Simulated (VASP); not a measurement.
Level of theory: LDA (Ceperley-Alder, Perdew-Zunger), VASP's LDA PAW potentials (set 64) (plane waves; VASP 6.6.1).

A VASP calculation is set up with these files.

File POSCAR:
```
Mg2Si
1
    0.0000000000     2.9089598871     2.9089598871
    2.9089598871     0.0000000000     2.9089598871
    2.9089598871     2.9089598871     0.0000000000
Mg Si
2 1
Direct
  0.2500000000   0.2500000000   0.2500000000
  0.7500000000   0.7500000000   0.7500000000
  0.0000000000   0.0000000000   0.0000000000
```

File KPOINTS:
```
K-points
0
Gamma
  9 9 9
0 0 0
```

INCAR:
```
# general
SYSTEM  = Mg2Si
PREC    = Accurate
ENCUT   = 500
LREAL   = .FALSE.
LASPH   = .TRUE.

# electronic loop
EDIFF   = 1E-6
NELM    = 100
ALGO    = Normal

# smearing
ISMEAR  = 1
SIGMA   = 0.1

# ions
IBRION  = 2
NSW     = 40
ISIF    = 3
EDIFFG  = -0.02
PSTRESS = 300

# output
LWAVE   = .FALSE.
LCHARG  = .FALSE.
```

POTCAR, in this order: Mg Si (LDA.64 set). Program: vasp_std.

Energy and stress use the plane-wave basis of the starting cell.

Task: Predict the energy per atom (σ→0), volume per atom, band gap (on the k-mesh).

Result: 
* **energy per atom (σ→0)**: -3.006 eV/atom
* **band gap (on the k-mesh)**: none (metal, semimetal or under 0.01 eV)
* **volume per atom**: 15.33 Å³/atom

OSZICAR:
```
...
DAV:   6    -0.902822761682E+01    0.61388E-06   -0.22923E-07   480   0.452E-03
   3 F= -.40774637E+00 E0= -.40773837E+00  d E =-.107994E+00
       N       E                     dE             d eps       ncg     rms          rms(c)
DAV:   1    -0.901659486680E+01    0.11633E-01   -0.29354E-04   616   0.105E-01    0.148E-02
DAV:   2    -0.901658536991E+01    0.94969E-05   -0.23772E-05   584   0.266E-02    0.823E-03
DAV:   3    -0.901658339926E+01    0.19706E-05   -0.75374E-06   640   0.132E-02    0.152E-03
DAV:   4    -0.901658330928E+01    0.89986E-07   -0.11433E-07   288   0.297E-03
   4 F= -.40778818E+00 E0= -.40777729E+00  d E =-.108036E+00
```

The compound is Mg2Si in the antifluorite structure. This run relaxes it under an external pressure of 30 GPa, where real Mg2Si has already transformed to denser phases, so the result is for the compressed antifluorite structure only. F and E0 in OSZICAR include the pressure–volume term; the energy per atom doesn't. Symmetry was kept, so distortions that lower it aren't found.
